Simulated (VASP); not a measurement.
# Si2MoN4 in VASP: a series of runs, part 2 of 2

VASP 6.6.1. Earlier steps stand in the parts before.

## 3. Single point, PBE (uniaxial y strain -4.0%)

The input, INCAR:

```
ALGO = Normal
DIPOL = 0.5 0.5 0.500
EDIFF = 1E-6
ENCUT = 520
GGA = PE
IDIPOL = 3
ISIF = 2
ISMEAR = 0
LASPH = T
LCHARG = T
LDIPOL = T
LELF = T
LREAL = F
LUSENCCL = F
LVACPOTAV = T
LVHAR = T
LWAVE = F
NBANDS = 30
NELM = 60
PREC = Accurate
SIGMA = 0.01
```

The input, KPOINTS:

```
k-points
0
Gamma
  9 9 1
```

The input, POSCAR:

```
Si2MoN4
1.0
    2.9094834953      0.0000000000      0.0000000000
   -1.4547417477      2.4188991540      0.0000000000
    0.0000000000      0.0000000000     37.2000000000
Mo N Si
1 4 2
Direct
   -0.0066857556     -0.0133715112      0.5000000000
    0.3288000685      0.6576001370      0.5339559502
    0.3288000685      0.6576001370      0.4660440498
    0.6730509097      0.3461018194      0.5951662078
    0.6730509097      0.3461018194      0.4048337922
    0.3348252329      0.6696504659      0.5808366515
    0.3348252329      0.6696504659      0.4191633485
```

Potentials or basis: VASP PAW PBE potentials, release 64 (Mo_sv, N, Si).

Started as:

```sh
$ cat potpaw_PBE.64/Mo_sv/POTCAR potpaw_PBE.64/N/POTCAR potpaw_PBE.64/Si/POTCAR > POTCAR
$ mpirun -np 1 vasp_std > vasp.out
```

OUTCAR:

```text
EDIFF = 1E-6
   ENCUT = 520
   GGA = PE
   ISIF = 2
   ISMEAR = 0
   LASPH = T
   LREAL = F
   NELM = 60
   PREC = Accurate

 ion  position               nearest neighbor table
   1  0.993  0.987  0.500-   2 2.06   3 2.06   2 2.08   3 2.08   2 2.08   3 2.08
   2  0.329  0.658  0.534-   6 1.74   1 2.06   1 2.08   1 2.08
   3  0.329  0.658  0.466-   7 1.74   1 2.06   1 2.08   1 2.08
   4  0.673  0.346  0.595-   6 1.72   6 1.74   6 1.74
   5  0.673  0.346  0.405-   7 1.72   7 1.74   7 1.74
   6  0.335  0.670  0.581-   4 1.72   4 1.74   4 1.74   2 1.74
   7  0.335  0.670  0.419-   5 1.72   5 1.74   5 1.74   3 1.74

  Warning from LATTYP: Monoclinic adjustment (A1->A3, A2->A1, A3->A2)!
  LATTYP: Found a base centered orthorhombic cell.
 ALAT       =     2.9094834953
 B/A-ratio  =     1.6627687752
 C/A-ratio  =    12.7857745404

  Lattice vectors:

 A1 = (   1.4547417477,  -2.4188991540,   0.0000000000)
 A2 = (   1.4547417476,   2.4188991540,   0.0000000000)
 A3 = (   0.0000000000,   0.0000000000,  37.2000000000)

Analysis of symmetry for initial positions (statically):
=====================================================================
 Subroutine PRICEL returns:
 Original cell was already a primitive cell.

 Routine SETGRP: Setting up the symmetry group for a
 base centered orthorhombic supercell.

 Subroutine GETGRP returns: Found  4 space group operations
 (whereof  4 operations were pure point group operations)
 out of a pool of  8 trial point group operations.

The static configuration has the point symmetry C_2v.

Analysis of symmetry for dynamics (positions and initial velocities):
=====================================================================
 Subroutine PRICEL returns:
 Original cell was already a primitive cell.

 Routine SETGRP: Setting up the symmetry group for a
 base centered orthorhombic supercell.

 Subroutine GETGRP returns: Found  4 space group operations
 (whereof  4 operations were pure point group operations)
 out of a pool of  8 trial point group operations.

The dynamic configuration has the point symmetry C_2v.

 Subroutine INISYM returns: Found  4 space group operations
 (whereof  4 operations are pure point group operations),
 and found     1 'primitive' translations

----------------------------------------------------------------------------------------

                                     Primitive cell

  volume of cell :     261.8042

  direct lattice vectors                    reciprocal lattice vectors
     2.909483495  0.000000000  0.000000000     0.343703617  0.206705600 -0.000000000
    -1.454741748  2.418899154  0.000000000     0.000000000  0.413411199  0.000000000
     0.000000000  0.000000000 37.200000000     0.000000000 -0.000000000  0.026881720

  length of vectors
     2.909483495  2.822648875 37.200000000     0.401072788  0.413411199  0.026881720

  position of ions in fractional coordinates (direct lattice)
     0.993314244  0.986628489  0.500000000
     0.328800069  0.657600137  0.533955950
     0.328800069  0.657600137  0.466044050
     0.673050910  0.346101819  0.595166208
     0.673050910  0.346101819  0.404833792
     0.334825233  0.669650466  0.580836652
     0.334825233  0.669650466  0.419163348

  ion indices of the primitive-cell ions
   primitive index   ion index
                 1           1
[... 37 lines left out ...]
  0.222222  0.000000  0.000000      4.000000
  0.333333  0.000000  0.000000      4.000000
  0.444444  0.000000  0.000000      4.000000
  0.000000  0.111111  0.000000      2.000000
[... 16 lines left out ...]
  0.333333  0.333333  0.000000      2.000000
  0.000000  0.444444  0.000000      2.000000
   k-points           NKPTS =     25   k-points in BZ     NKDIM =     25   number of bands    NBANDS=     30
   number of dos      NEDOS =    301   number of ions     NIONS =      7
   total plane-waves  NPLWV = 161280
   dimension x,y,z NGX =    24 NGY =   24 NGZ =  280
   dimension x,y,z NGXF=    48 NGYF=   48 NGZF=  560
   ions per type =               1   4   2
   NGX,Y,Z   is equivalent  to a cutoff of  13.71, 14.14, 12.51 a.u.
   NGXF,Y,Z  is equivalent  to a cutoff of  27.43, 28.27, 25.03 a.u.
 SYSTEM =  unknown system
   PREC   = accura    normal or accurate (medium, high low for compatibility)
   ISTART =      0    job   : 0-new  1-cont  2-samecut
   ICHARG =      2    charge: 1-file 2-atom 10-const
   ISPIN  =      1    spin polarized calculation?
   LNONCOLLINEAR =      F non collinear calculations
   LSORBIT =      F    spin-orbit coupling
   LASPH  =      T    aspherical Exc in radial PAW
   ENCUT  =  520.0 eV  38.22 Ry    6.18 a.u.   5.41  5.25 69.17*2*pi/ulx,y,z
   NELM   =     60;   NELMIN=  2; NELMDL= -5     # of ELM steps
   EDIFF  = 0.1E-05   stopping-criterion for ELM
   LREAL  =      F    real-space projection
   EDIFFG = 0.1E-04   stopping-criterion for IOM
   NSW    =      0    number of steps for IOM
   IBRION =     -1    ionic relax: 0-MD 1-quasi-New 2-CG
   NFREE  =      0    steps in history (QN), initial steepest desc. (CG)
   ISIF   =      2    stress and relaxation
   ISYM   =      2    0-nonsym 1-usesym 2-fastsym
   POTIM  = 0.5000    time-step for ionic-motion
   TEBEG  =    0.0;   TEEND  =   0.0 temperature during run
   PSTRESS=    0.0 pullay stress
   NELECT =      42.0000    total number of electrons
   NUPDOWN=      -1.0000    fix difference up-down
   EMIN   =  10.00;   EMAX   =-10.00  energy-range for DOS
   EFERMI =   0.00;   METHOD = LEGACY
   ISMEAR =     0;   SIGMA  =   0.01  broadening in eV -4-tet -1-fermi 0-gaus
   EFERMI_NEDOS =   21; number of points for ismear=-14 and -15
   IALGO  =     38    algorithm
   IMIX   =      4    mixing-type and parameters
     AMIX     =   0.40;   BMIX     =  1.00
     AMIX_MAG =   1.60;   BMIX_MAG =  1.00
  volume/ion in A,a.u.               =      37.40       252.39
  Fermi-wavevector in a.u.,A,eV,Ry     =   0.889541  1.680988 10.766049  0.791282
  Thomas-Fermi vector in A             =   2.011114
   LORBIT       =      0    0 simple, 1 ext, 2 COOP (PROOUT), +10 PAW based schemes
   GGA     = PE    functional components
   LHFCALC =     F    Hartree Fock is set to
   AEXX    =    0.0000 exact exchange contribution
   IVDW    =     0    specifies the selected vdW correction
   LEPSILON=     F    determine dielectric tensor
   LRPA    =     F    only Hartree local field effects (RPA)
 non-spin polarized calculation
 Gauss-broadening in eV      SIGMA  =   0.01
  energy-cutoff  :      520.00
  volume of cell :      261.80
 maximum number of plane-waves:      7109
 NGX is ok and might be reduce to    24
   NGX = 11   NGY = 11   NGZ =139

 number of electron      42.0000001 magnetization

 dipolmoment           0.000000      0.000000      0.000000 electrons x Angstroem

 Free energy of the ion-electron system (eV)
  ---------------------------------------------------
  ext. energy  EPLUGINS =         0.00000000
  ---------------------------------------------------
  free energy    TOTEN  =       -61.52493444 eV

  energy without entropy =      -61.52493444  energy(sigma->0) =      -61.52493444

 E-fermi :  -1.6986     XC(G=0):  -3.4350

 val. band max:       -1.7679001387   @ k =   0.0000   0.0000   0.0000
 cond. band min:       0.4727438413   @ k =   0.3333   0.3333   0.0000
 fundamental gap:      2.2406439801
 Fermi energy:        -1.6985643816

 k-point     1 :       0.0000    0.0000    0.0000
  band No.  band energies     occupation
      1     -62.9160      2.00000
      2     -37.0686      2.00000
      3     -36.5927      2.00000
      4     -36.5075      2.00000
      5     -20.6440      2.00000
      6     -20.5555      2.00000
[... 781 lines left out ...]
     29       6.1540      0.00000
     30       7.5863      0.00000

 [... further k-points ...]
[... 5 lines left out ...]
  --------------------------------------------------------------------------------------
  -------------------------------------------------------------------------------------
  Total        3.1745083     10.1669951     -0.0103314     -0.0000000      0.0000000      0.0000000
  in kB       19.4272107     62.2195113     -0.0632256     -0.0000000      0.0000000      0.0000000
  external PRESSURE =      27.1944988 kB  Pullay stress =       0.0000000 kB

 VOLUME and BASIS-vectors are now :
 -----------------------------------------------------------------------------
  energy-cutoff  :      520.00
  volume of cell :      261.80
      direct lattice vectors                 reciprocal lattice vectors
     2.909483495  0.000000000  0.000000000     0.343703617  0.206705600 -0.000000000
    -1.454741748  2.418899154  0.000000000     0.000000000  0.413411199  0.000000000
     0.000000000  0.000000000 37.200000000     0.000000000 -0.000000000  0.026881720

 POSITION                                       TOTAL-FORCE (eV/Angst)
 -----------------------------------------------------------------------------------
      1.45474      2.38655     18.60000         0.000000     -0.004482      0.000000
     -0.00000      1.59067     19.86316        -0.000000      0.001857      0.042366
     -0.00000      1.59067     17.33684        -0.000000      0.001857     -0.042366
      1.45474      0.83719     22.14018        -0.000000      0.002465     -0.017745
      1.45474      0.83719     15.05982        -0.000000      0.002465      0.017745
     -0.00000      1.61982     21.60712         0.000000     -0.002081      0.012897
     -0.00000      1.61982     15.59288         0.000000     -0.002081     -0.012897
 -----------------------------------------------------------------------------------
    total drift:                                0.000000      0.000098      0.000000

  FREE ENERGIE OF THE ION-ELECTRON SYSTEM (eV)
  ---------------------------------------------------
  free  energy   TOTEN  =       -61.5249344373 eV

  energy  without entropy=      -61.5249344373  energy(sigma->0) =      -61.52493444

 vacuum level on the upper side and lower side of the slab         3.856         3.856
```

Wall time 2.4 min (1 × NVIDIA H100 80GB with 1 thread of AMD EPYC 7R13 (Zen 3), shared host); peak memory 1.5 GiB.

What came out:

| Item | Value |
| --- | --- |
| Free energy | -61.5249 eV |
| Largest force | 0.042 eV/Å |
| Band gap on the k mesh | 2.24 eV (least direct gap 2.34 eV) |

Forces in eV/Å, atoms in the order of the input:
```
Mo   0.000 -0.004  0.000
N    0.000  0.002  0.042
N    0.000  0.002 -0.042
N    0.000  0.002 -0.018
N    0.000  0.002  0.018
Si   0.000 -0.002  0.013
Si   0.000 -0.002 -0.013
```

Caveat: the cell differs from its parent crystal (uniaxial y strain -4.0%).

## 4. Single point, PBE (uniaxial x strain -0.5%)

The input, INCAR:

```
SYSTEM = Si2MoN4
PREC = Accurate ; ENCUT = 520
EDIFF = 1E-6 ; ISMEAR = 0
SIGMA = 0.01 ; LREAL = .False.
LASPH = .True. ; NELM = 80
ALGO = Normal ; ISIF = 2
LWAVE = .False. ; LCHARG = .False.
LDIPOL = .True. ; IDIPOL = 3
DIPOL = 0.5 0.5 0.500 ; GGA = PE
NBANDS = 30 ; LUSENCCL = .False.
```

The input, KPOINTS:

```
Automatic mesh
0
Gamma
  9 9 1
  0 0 0
```

The input, POSCAR:

```
Si2MoN4
1.0
    2.8949360778      0.0000000000      0.0000000000
   -1.4474680389      2.5196866188      0.0000000000
    0.0000000000      0.0000000000     37.2000000000
Mo N Si
1 4 2
Direct
    0.0007143685      0.0014287369      0.5000000000
    0.3338523027      0.6677046054      0.5335514336
    0.3338523027      0.6677046054      0.4664485664
    0.6659770509      0.3319541019      0.5942456207
    0.6659770509      0.3319541019      0.4057543793
    0.3331467955      0.6662935910      0.5805200890
    0.3331467955      0.6662935910      0.4194799110
```

Started as:

```sh
$ cat potpaw_PBE.64/Mo_sv/POTCAR potpaw_PBE.64/N/POTCAR potpaw_PBE.64/Si/POTCAR > POTCAR
$ mpirun -np 1 vasp_std > vasp.out
```

Wall time 2.2 min (1 × NVIDIA H100 80GB with 1 thread of AMD EPYC 7R13 (Zen 3), shared host); peak memory 1.5 GiB.

Results (log left out):

```
Free energy            : -61.7302 eV
Largest force          : 0.038 eV/Å
Band gap on the k mesh : 1.79 eV (least direct gap 2.08 eV)
```

Forces in eV/Å, atoms in the order of the input:
```
Mo   0.000  0.003  0.000
N    0.000 -0.002  0.038
N    0.000 -0.002 -0.038
N    0.000  0.000 -0.008
N    0.000  0.000  0.008
Si   0.000  0.001  0.007
Si   0.000  0.001 -0.007
```

Levels at points of the mesh, in eV from the valence-band top:
```csv
k point,band 18,band 19,band 20,band 21,band 22,band 23,band 24,band 25
"(0.00, 0.00, 0.00)",-2.52,-2.50,-2.31,0.00,2.78,2.84,3.13,3.16
```

Caveat: the cell differs from its parent crystal (uniaxial x strain -0.5%).

## 5. Single point, HSE06 (biaxial xy strain -3.0%)

The input, POSCAR:

```
Si2MoN4
1.0
    2.8221989904      0.0000000000      0.0000000000
   -1.4110994952      2.4440960202      0.0000000000
    0.0000000000      0.0000000000     37.2000000000
Mo N Si
1 4 2
Direct
    0.0000000000      0.0000000000      0.5000000000
    0.3333333333      0.6666666667      0.5341993528
    0.3333333333      0.6666666667      0.4658006472
    0.6666666667      0.3333333333      0.5957421018
    0.6666666667      0.3333333333      0.4042578982
    0.3333333333      0.6666666667      0.5810302024
    0.3333333333      0.6666666667      0.4189697976
```

The input, INCAR.step1:

```
PREC = Accurate
ENCUT = 520
EDIFF = 1E-5
ISMEAR = 0
SIGMA = 0.01
LREAL = False
LASPH = True
NELM = 60
ALGO = Normal
ISIF = 2
LWAVE = True
LCHARG = False
LDIPOL = True
IDIPOL = 3
DIPOL = 0.5 0.5 0.500
GGA = PE
NBANDS = 30
LUSENCCL = False
```

The input, INCAR.step2:

```
PREC = Accurate
ENCUT = 520
EDIFF = 1E-7
ISMEAR = 0
SIGMA = 0.01
LREAL = False
LASPH = True
NELM = 60
ALGO = Normal
ISIF = 2
LWAVE = False
LCHARG = False
LDIPOL = True
IDIPOL = 3
DIPOL = 0.5 0.5 0.500
GGA = PE
LHFCALC = True
HFSCREEN = 0.2079
PRECFOCK = Fast
ISTART = 1
NBANDS = 30
LUSENCCL = False
```

The input, KPOINTS:

```
regular mesh
0
Gamma
  6 6 1
```

Started as:

```sh
$ cat potpaw_PBE.64/Mo_sv/POTCAR potpaw_PBE.64/N/POTCAR potpaw_PBE.64/Si/POTCAR > POTCAR
$ cp INCAR.step1 INCAR
$ mpirun -np 1 vasp_std > vasp.out
$ cp INCAR.step2 INCAR
$ mpirun -np 1 vasp_std > vasp.out
```

Run time: 25 min. Hardware: 1 × NVIDIA H100 80GB with 1 thread of AMD EPYC 7R13 (Zen 3), shared host; peak memory 1.4 GiB.

It converged, with:

```yaml
Free_energy: -73.5456 eV
Largest_force: 0.495 eV/Å
Band_gap_on_the_k_mesh: 3.07 eV
```

Forces in eV/Å, atoms in the order of the input:
```
Mo   0.000  0.000  0.000
N    0.000  0.000 -0.264
N    0.000  0.000  0.264
N    0.000  0.000 -0.495
N    0.000  0.000  0.495
Si   0.000  0.000  0.092
Si   0.000  0.000 -0.092
```

Levels at points of the mesh, in eV from the valence-band top:
| k point | band 18 | band 19 | band 20 | band 21 | band 22 | band 23 | band 24 | band 25 |
| --- | --- | --- | --- | --- | --- | --- | --- | --- |
| (0.00, 0.00, 0.00) | -2.70 | -2.38 | -2.38 | -0.06 | 3.96 | 3.96 | 4.67 | 4.67 |
| (0.50, 0.00, 0.00) | -3.13 | -2.23 | -1.82 | -1.00 | 3.71 | 4.21 | 4.73 | 5.17 |

Caveat: the k points lie up to 0.43 Å⁻¹ apart; the cell differs from its parent crystal (biaxial xy strain -3.0%); the PAW data sets were made with another functional, which shifts forces and pressure a little.

## 6. Overview

```csv
level,cell,k mesh,grid for exact exchange (PRECFOCK),share of exact exchange,screening parameter,gap on the mesh (eV),largest force (eV/Å)
PBE,"a = 2.822, b = 2.822, c = 37.200 Å, angles 90.0, 90.0, 120.0°, 7 atoms, biaxial xy strain -3.0%",9 × 9 × 1,-,-,-,2.50,0.05
PBE,"a = 2.909, b = 2.823, c = 37.200 Å, angles 90.0, 90.0, 121.0°, 7 atoms, uniaxial y strain -4.0%",9 × 9 × 1,-,-,-,2.24,0.04
PBE,"a = 2.895, b = 2.906, c = 37.200 Å, angles 90.0, 90.0, 119.9°, 7 atoms, uniaxial x strain -0.5%",9 × 9 × 1,-,-,-,1.79,0.04
HSE06,"a = 2.822, b = 2.822, c = 37.200 Å, angles 90.0, 90.0, 120.0°, 7 atoms, biaxial xy strain -3.0%",6 × 6 × 1,Fast,0.25,0.2079 1/Å,3.07,0.49
```

Alike in all rows: task single point; potentials or basis VASP PAW PBE potentials, release 64 (Mo_sv, N, Si); no spin polarisation; cutoff (eV) 520; smearing gaussian 0.01 eV.

Caveats: some runs use coarse meshes; the PAW data sets were made with another functional, which shifts forces and pressure a little (at least some runs).

Absolute energies hang on the potentials; compare differences alone.
